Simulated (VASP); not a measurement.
Take CsBr (CsCl type), against free atoms with fixed spin and no zero-point term, in VASP with PAW potentials, and its cohesive energy.

Question: One run gives 2.80 eV/atom. Which level is it?
(A) r2SCAN
(B) PBE
(C) PBEsol

Answer: B, PBE.  The others give 2.98 (PBEsol), 3.01 (r2SCAN). The PBEsol value is somewhat too high, since its free Br atom ended with fractionally filled p orbitals, while those of PBE and r2SCAN have whole occupations; the small gap between PBEsol and r2SCAN is thus not to be trusted.

Only levels that ran to the end are used. Left out are those held back, those with too coarse a band path, GW runs whose mesh misses a band edge, hybrids' fits of cells that aren't cubic and levels without matching references; a question may draw on a part of the rest.
